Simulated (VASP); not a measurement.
## Driving VASP from ASE on CuPd (Skaergaardite)

Do ASE scripts that read CuPd (Skaergaardite) from different structure formats give one answer, and do several routes find one equilibrium volume? All runs use PBEsol. Left out of this account: 1 further run (self-consistent run: a reference on another mesh). The start is a cell from a database of measured crystal structures.

Main program and level: VASP 6.6.1; PBEsol; plane waves and PAW (Cu, Pd).

The database entry behind the starting cell differs from later determinations by our own check (about 0.35 % long), so it need not match the best structure at ambient conditions.

**1. The starting structure**

The structure is cubic, space group Pm-3m (No. 221). The conventional cell has a = 2.988 Å, b = 2.988 Å, c = 2.988 Å, α = 90.00°, β = 90.00°, γ = 90.00°. Cu has 8 Pd at 2.59 Å nearest. Pd has 8 Cu at 2.59 Å nearest. Farther neighbours are not listed.

Structure file:

```
Cu Pd
1.0
     2.98800    0.00000    0.00000
     0.00000    2.98800    0.00000
     0.00000    0.00000    2.98800
Cu Pd
1 1
Cartesian
  0.0000 0.0000 0.0000
  1.4940 1.4940 1.4940
```

**2. Self-consistent run (PBEsol, through ASE)**

A single point through ASE, with the structure read from an extended xyz file.

Input file run.py:

```python
import numpy as np
from ase.calculators.vasp import Vasp
from ase.io import read
from ase.dft.bandgap import bandgap

atoms = read('CuPd.xyz')

calc = Vasp(
    xc='pbesol',
    pp='PBE',
    prec='Accurate',
    encut=400,
    ediff=1e-06,
    nelm=100,
    ismear=-1,
    sigma=0.05,
    lreal=False,
    algo='Normal',
    nbands=16,
    lasph=True,
    lorbit=11,
    lwave=False,
    lcharg=False,
    kpar=2,
    isif=2,
    pp_version='64',
    setups={'Cu': '', 'Pd': ''},
    kpts=(13, 13, 13),
    gamma=True,
    txt='vasp.out',
)
atoms.calc = calc

print("energy (eV):", round(atoms.get_potential_energy(), 6))
print("Fermi level (eV):", round(calc.get_fermi_level(), 4))
print("forces (eV/A):")
print(np.round(atoms.get_forces(), 4))
print("stress (GPa, Voigt, tension positive):", np.round(atoms.get_stress() * 160.21766, 3))
gap, p1, p2 = bandgap(calc, direct=False)
print("gap on the mesh (eV):", round(gap, 4))
```

Input file CuPd.xyz:

```xyz
2
Lattice="2.9880000000 0.0000000000 0.0000000000 0.0000000000 2.9880000000 0.0000000000 0.0000000000 0.0000000000 2.9880000000" Properties=species:S:1:pos:R:3 pbc="T T T"
Cu     0.0000000000      0.0000000000      0.0000000000
Pd     1.4940000000      1.4940000000      1.4940000000
```

Potentials, in the order of the species: Cu and Pd (PBE family, release 64).

The run is started by

```console
export ASE_VASP_COMMAND="mpirun -np 2 vasp_std"
python run.py
```

Log:

```text
energy (eV): -10.483489
Fermi level (eV): 8.1701
forces (eV/A):
[[0. 0. 0.]
 [0. 0. 0.]]
stress (GPa, Voigt, tension positive): [ 4.839  4.839  4.839 -0.    -0.    -0.   ]
gap on the mesh (eV): 0.0
```

The job ended after 8.2 s (2 MPI ranks of Intel Xeon 6975P-C (Granite Rapids), shared host; peak memory 0.27 GiB).

The logs omit lines about the potential files and the build; timing stands in the text.

The INCAR that ASE wrote:

```
ENCUT = 400.000000
SIGMA = 0.050000
EDIFF = 1.00e-06
ALGO = Normal
GGA = PS
PREC = Accurate
ISIF = 2
ISMEAR = -1
KPAR = 2
LORBIT = 11
NBANDS = 16
NELM = 100
LASPH = .TRUE.
LCHARG = .FALSE.
LWAVE = .FALSE.
LREAL = .FALSE.
```

ASE turned this into the KPOINTS:

```
KPOINTS created by Atomic Simulation Environment
0
Gamma
13 13 13
0 0 0
```

VASP's own log, vasp.out:

```text
[banner, memory and clock lines left out]
running    2 mpi-ranks, on    1 nodes
 distrk:  each k-point on    1 cores,    2 groups
 distr:  one band on    1 cores,    1 groups

 POSCAR found type information on POSCAR CuPd
 POSCAR found :  2 types and       2 ions
|                                                                             |
|               ----> ADVICE to this user running VASP <----                  |
|                                                                             |
|     You enforced a specific xc type in the INCAR file but a different       |
|     [... a line on the potential file left out ...]
|     I HOPE YOU KNOW WHAT YOU ARE DOING!                                     |
|                                                                             |

 LDA part: xc-table for (Slater+PW92), standard interpolation
 POSCAR, INCAR and KPOINTS ok, starting setup
 FFT: planning ... GRIDC
 FFT: planning ... GRID_SOFT
 FFT: planning ... GRID
 WAVECAR not read
 entering main loop
       N       E                     dE             d eps       ncg     rms          rms(c)
DAV:   1     0.928082844597E+02    0.92808E+02   -0.88477E+03  2896   0.150E+03
DAV:   2    -0.963813271159E+01   -0.10245E+03   -0.96973E+02  2736   0.263E+02
DAV:   3    -0.120619419473E+02   -0.24238E+01   -0.23846E+01  3416   0.494E+01
DAV:   4    -0.120958400224E+02   -0.33898E-01   -0.33887E-01  3152   0.477E+00
DAV:   5    -0.120974277458E+02   -0.15877E-02   -0.15877E-02  4128   0.106E+00    0.134E+01
DAV:   6    -0.132376299952E+02   -0.11402E+01   -0.30277E+01  2688   0.189E+02    0.107E+01
DAV:   7    -0.105333800550E+02    0.27042E+01   -0.63920E+00  3376   0.968E+01    0.241E+00
DAV:   8    -0.104978351312E+02    0.35545E-01   -0.40969E-01  3608   0.135E+01    0.163E+00
DAV:   9    -0.104927720616E+02    0.50631E-02   -0.12387E-02  4176   0.259E+00    0.486E-01
DAV:  10    -0.104901577756E+02    0.26143E-02   -0.16063E-02  3024   0.590E+00    0.148E-01
DAV:  11    -0.104899546579E+02    0.20312E-03   -0.75722E-04  4112   0.861E-01    0.661E-02
DAV:  12    -0.104899010539E+02    0.53604E-04   -0.83598E-05  3744   0.404E-01    0.279E-02
DAV:  13    -0.104898917713E+02    0.92826E-05   -0.33546E-05  4064   0.229E-01    0.381E-03
DAV:  14    -0.104898918202E+02   -0.48822E-07   -0.14175E-06  1904   0.142E-02
   1 F= -.10489892E+02 E0= -.10483489E+02  d E =-.128048E-01
```

From OUTCAR (step 2):

```text
ion  position               nearest neighbor table
   1  0.000  0.000  0.000-   2 2.59   2 2.59   2 2.59   2 2.59   2 2.59   2 2.59   2 2.59   2 2.59

  LATTYP: Found a simple cubic cell.
 ALAT       =     2.9880000000

 Subroutine GETGRP returns: Found 48 space group operations
 (whereof 48 operations were pure point group operations)

The static configuration has the point symmetry O_h .

 Found     84 irreducible k-points:

   k-points           NKPTS =     84   k-points in BZ     NKDIM =     84   number of bands    NBANDS=     16

   dimension x,y,z NGX =    20 NGY =   20 NGZ =   20
   dimension x,y,z NGXF=    40 NGYF=   40 NGZF=   40

   ENCUT  =  400.0 eV  29.40 Ry    5.42 a.u.   4.87  4.87  4.87*2*pi/ulx,y,z

   NELECT =      21.0000    total number of electrons

 k-points in reciprocal lattice and weights: KPOINTS created by Atomic Simulation Env
   0.00000000  0.00000000  0.00000000       0.000
   0.07692308  0.00000000  0.00000000       0.003
   0.15384615  0.00000000  0.00000000       0.003
   0.23076923  0.00000000  0.00000000       0.003
   0.30769231  0.00000000  0.00000000       0.003
   0.38461538  0.00000000  0.00000000       0.003
   0.46153846  0.00000000  0.00000000       0.003
   0.07692308  0.07692308  0.00000000       0.005
   0.15384615  0.07692308  0.00000000       0.011
[...]
0.46153846  0.46153846  0.38461538       0.011
   0.46153846  0.46153846  0.46153846       0.004

 average (electrostatic) potential at core
       1 -61.9529       2 -71.6088

 E-fermi :   8.1701

 k-point     1 :       0.0000    0.0000    0.0000
  band No.  band energies     occupation
    ...
      7       7.0864      2.00000
      8       7.0864      2.00000
      9       8.0572      1.81059
     10       8.0572      1.81059
     11       8.0572      1.81059
     12      17.0869      0.00000
     13      17.0869      0.00000
     14      17.0869      0.00000
     15      24.1629      0.00000
     16      24.1629      0.00000

 k-point     2 :       0.0769    0.0000    0.0000
  band No.  band energies     occupation
    ...
      7       7.0396      2.00000
      8       7.1048      2.00000
      9       7.9509      1.97537
     10       7.9509      1.97537
     11       8.0246      1.89665
     12      16.3794      0.00000
     13      17.3213      0.00000
     14      17.3213      0.00000
     15      24.0821      0.00000
     16      24.4313      0.00000

 k-point     3 :       0.1538    0.0000    0.0000
  band No.  band energies     occupation
    ...
      7       6.9024      2.00000
      8       7.1583      2.00000
      9       7.6696      1.99991
     10       7.6696      1.99991
     11       7.9293      1.98392
     12      14.8406      0.00000
     13      17.9849      0.00000
     14      17.9849      0.00000
     15      23.8572      0.00000
     16      24.5165      0.00000

  Total       -0.8057658     -0.8057658     -0.8057658     -0.0000000      0.0000000      0.0000000
  in kB      -48.3924537    -48.3924537    -48.3924537     -0.0000000      0.0000000      0.0000000
  external PRESSURE =     -48.3924537 kB  Pullay stress =       0.0000000 kB

  energy-cutoff  :      400.00
  volume of cell :       26.68
      direct lattice vectors                 reciprocal lattice vectors
     2.988000000  0.000000000  0.000000000     0.334672021  0.000000000  0.000000000
     0.000000000  2.988000000  0.000000000     0.000000000  0.334672021  0.000000000
     0.000000000  0.000000000  2.988000000     0.000000000  0.000000000  0.334672021

 POSITION                                       TOTAL-FORCE (eV/Angst)
 -----------------------------------------------------------------------------------
      0.00000      0.00000      0.00000         0.000000      0.000000      0.000000
      1.49400      1.49400      1.49400         0.000000      0.000000      0.000000
 -----------------------------------------------------------------------------------
    total drift:                               -0.000000      0.000000      0.000000

  FREE ENERGIE OF THE ION-ELECTRON SYSTEM (eV)
  ---------------------------------------------------
  free  energy   TOTEN  =       -10.4898918202 eV

  energy  without entropy=      -10.4770870120  energy(sigma->0) =      -10.48348942

 total charge
# of ion       s       p       d       tot
------------------------------------------
    1        0.444   0.349   9.180   9.973
    2        0.462   0.470   8.554   9.486
--------------------------------------------------
tot          0.906   0.820  17.734  19.460

[... 3 further parts left out ...]
```

This run has no spin polarisation. Its electron count is odd, so without a moment it is a metal by construction. The PAW data sets were made with PBE, which is usual practice but a small mismatch for other functionals. At this level the cell is under a tension of 4.8 GPa, so at these settings it is away from equilibrium.

Numbers from this step:

| Item | Value |
| --- | --- |
| SCF cycles | 14 |
| electrons | 21 |
| bands | 16 |
| irreducible k-points | 84 |
| symmetry operations | 48 |
| free energy (TOTEN) | -10.49 eV |
| energy at zero smearing | -10.48 eV |
| Fermi energy | 8.170 eV |
| pressure | -4.839 GPa |
| metallic | yes |

The pressure is -4.84 GPa and the largest force 0.000 eV/Å, so the cell is not at a minimum at these settings.

**3. Self-consistent run (PBEsol, through ASE), try 2**

The single point through ASE, with the structure read from a CIF with its space group. The mesh changes to 8×8×8, so this is no clean test of the format.

Changes to run.py since step 2:

```diff
@@ -5,3 +5,3 @@
 
-atoms = read('CuPd.xyz')
+atoms = read('CuPd.cif')
 
@@ -27,3 +27,3 @@
     setups={'Cu': '', 'Pd': ''},
-    kpts=(13, 13, 13),
+    kpts=(8, 8, 8),
     gamma=True,
```

Input file CuPd.cif:

```cif
data_CuPd
_cell_length_a 2.98800000
_cell_length_b 2.98800000
_cell_length_c 2.98800000
_cell_angle_alpha 90.00000000
_cell_angle_beta 90.00000000
_cell_angle_gamma 90.00000000
_space_group_name_H-M_alt 'Pm-3m'
_space_group_name_Hall '-P 4 2 3'
_space_group_IT_number 221
loop_
_space_group_symop_operation_xyz
'x,y,z'
'-x,-y,-z'
'-y,x,z'
'y,-x,-z'
'-x,-y,z'
'x,y,-z'
'y,-x,z'
'-y,x,-z'
'x,-y,-z'
'-x,y,z'
'-y,-x,-z'
'y,x,z'
'-x,y,-z'
'x,-y,z'
'y,x,-z'
'-y,-x,z'
'z,x,y'
'-z,-x,-y'
'z,-y,x'
'-z,y,-x'
'z,-x,-y'
'-z,x,y'
'z,y,-x'
'-z,-y,x'
'-z,x,-y'
'z,-x,y'
'-z,-y,-x'
'z,y,x'
'-z,-x,y'
'z,x,-y'
'-z,y,x'
'z,-y,-x'
'y,z,x'
'-y,-z,-x'
'x,z,-y'
'-x,-z,y'
'-y,z,-x'
'y,-z,x'
'-x,z,y'
'x,-z,-y'
'-y,-z,x'
'y,z,-x'
'-x,-z,-y'
'x,z,y'
'y,-z,-x'
'-y,z,x'
'x,-z,y'
'-x,z,-y'
loop_
_atom_site_label
_atom_site_type_symbol
_atom_site_symmetry_multiplicity
_atom_site_Wyckoff_symbol
_atom_site_fract_x
_atom_site_fract_y
_atom_site_fract_z
_atom_site_occupancy
Cu1 Cu 1 a 0.0000000000 0.0000000000 0.0000000000 1
Pd1 Pd 1 b 0.5000000000 0.5000000000 0.5000000000 1
```

Log:

```text
energy (eV): -10.486681
Fermi level (eV): 8.1649
forces (eV/A):
[[0. 0. 0.]
 [0. 0. 0.]]
stress (GPa, Voigt, tension positive): [ 4.768  4.768  4.768 -0.    -0.    -0.   ]
gap on the mesh (eV): 0.0
```

The job ended after 4.2 s (2 MPI ranks; peak memory 0.23 GiB).

The INCAR that ASE wrote:

```
ENCUT = 400.000000
SIGMA = 0.050000
EDIFF = 1.00e-06
ALGO = Normal
GGA = PS
PREC = Accurate
ISIF = 2
ISMEAR = -1
KPAR = 2
LORBIT = 11
NBANDS = 16
NELM = 100
LASPH = .TRUE.
LCHARG = .FALSE.
LWAVE = .FALSE.
LREAL = .FALSE.
```

ASE turned this into the KPOINTS:

```
KPOINTS created by Atomic Simulation Environment
0
Gamma
8 8 8
0 0 0
```

vasp.out:

```text
[banner, memory and clock lines left out]
running    2 mpi-ranks, on    1 nodes
 distrk:  each k-point on    1 cores,    2 groups
 distr:  one band on    1 cores,    1 groups

 POSCAR found type information on POSCAR CuPd
 POSCAR found :  2 types and       2 ions
 [... a notice as in an earlier step ...]

 LDA part: xc-table for (Slater+PW92), standard interpolation
 POSCAR, INCAR and KPOINTS ok, starting setup
 FFT: planning ... GRIDC
 FFT: planning ... GRID_SOFT
 FFT: planning ... GRID
 WAVECAR not read
 entering main loop
       N       E                     dE             d eps       ncg     rms          rms(c)
DAV:   1     0.982169234246E+02    0.98217E+02   -0.89610E+03  1184   0.153E+03
DAV:   2    -0.923208550297E+01   -0.10745E+03   -0.10156E+03  1152   0.275E+02
DAV:   3    -0.120485955989E+02   -0.28165E+01   -0.27204E+01  1424   0.531E+01
DAV:   4    -0.120847894885E+02   -0.36194E-01   -0.36188E-01  1248   0.491E+00
DAV:   5    -0.120863261023E+02   -0.15366E-02   -0.15366E-02  1784   0.109E+00    0.135E+01
DAV:   6    -0.133101885279E+02   -0.12239E+01   -0.30614E+01  1136   0.187E+02    0.107E+01
DAV:   7    -0.105356898130E+02    0.27745E+01   -0.63889E+00  1392   0.966E+01    0.241E+00
DAV:   8    -0.105014400145E+02    0.34250E-01   -0.41344E-01  1496   0.135E+01    0.163E+00
DAV:   9    -0.104970922106E+02    0.43478E-02   -0.14358E-02  1648   0.299E+00    0.505E-01
DAV:  10    -0.104941363395E+02    0.29559E-02   -0.17021E-02  1256   0.607E+00    0.146E-01
DAV:  11    -0.104939329660E+02    0.20337E-03   -0.79270E-04  1696   0.940E-01    0.596E-02
DAV:  12    -0.104938970807E+02    0.35885E-04   -0.55326E-05  1704   0.275E-01    0.346E-02
DAV:  13    -0.104938822366E+02    0.14844E-04   -0.35223E-05  1496   0.274E-01    0.481E-03
DAV:  14    -0.104938824898E+02   -0.25321E-06   -0.33394E-06  1080   0.192E-02
   1 F= -.10493882E+02 E0= -.10486681E+02  d E =-.144033E-01
```

From OUTCAR (step 3):

```text
The static configuration has the point symmetry O_h .

 Found     35 irreducible k-points:

   k-points           NKPTS =     35   k-points in BZ     NKDIM =     35   number of bands    NBANDS=     16

   NELECT =      21.0000    total number of electrons

 E-fermi :   8.1649

 k-point     1 :       0.0000    0.0000    0.0000
  band No.  band energies     occupation
    ...
      7       7.0820      2.00000
      8       7.0820      2.00000
      9       8.0597      1.78236
     10       8.0597      1.78236
     11       8.0597      1.78236
     12      17.0862      0.00000
     13      17.0862      0.00000
     14      17.0862      0.00000
     15      24.1624      0.00000
     16      24.1624      0.00000

 k-point     2 :       0.1250    0.0000    0.0000
  band No.  band energies     occupation
    ...
      7       6.9597      2.00000
      8       7.1302      2.00000
      9       7.7928      1.99883
     10       7.7928      1.99883
     11       7.9748      1.95631
     12      15.4624      0.00000
     13      17.6904      0.00000
     14      17.6904      0.00000
     15      23.9548      0.00000
     16      24.5087      0.00000

  Total       -0.7939855     -0.7939855     -0.7939855      0.0000000     -0.0000000      0.0000000
  in kB      -47.6849576    -47.6849576    -47.6849576      0.0000000     -0.0000000      0.0000000
  external PRESSURE =     -47.6849576 kB  Pullay stress =       0.0000000 kB

 POSITION                                       TOTAL-FORCE (eV/Angst)
 -----------------------------------------------------------------------------------
      0.00000      0.00000      0.00000         0.000000      0.000000      0.000000
      1.49400      1.49400      1.49400         0.000000      0.000000      0.000000
 -----------------------------------------------------------------------------------
    total drift:                               -0.000000      0.000000     -0.000000

  FREE ENERGIE OF THE ION-ELECTRON SYSTEM (eV)
  ---------------------------------------------------
  free  energy   TOTEN  =       -10.4938824898 eV

  energy  without entropy=      -10.4794791988  energy(sigma->0) =      -10.48668084

 total charge
# of ion       s       p       d       tot
------------------------------------------
    1        0.443   0.350   9.179   9.972
    2        0.464   0.468   8.557   9.489
--------------------------------------------------
tot          0.906   0.818  17.736  19.460

[... 6 parts as in an earlier step ...]

[... 6 further parts left out ...]
```

The k-mesh is coarse for a metal.

Numbers from this step:

```yaml
irreducible_k_points: 35
energy_at_zero_smearing: -10.49 eV
fermi_energy: 8.165 eV
pressure: -4.768 GPa
```

The energy lies -1.60 meV an atom from the first script, on another mesh.

[end of part 1 of 3]

[Lines on the potential files, build, host, timing and source positions are cut from VASP's logs without a mark.]

[Logs are printed without paths, hosts, clocks, repeated set-up lines and the standing remarks that a program may print on its own settings, such as how far it seeks lower states.]

[Hosts, paths, dates, database ids (printed as entryN), source tags and the programs' standing remarks are cut or masked in the printed files.]

[A measured line is paired with the nearest computed mode of its activity, which favours agreement.]

[In band tables of VASP the shares of atoms and orbitals are scaled to a sum of 1 inside the atoms' spheres.]
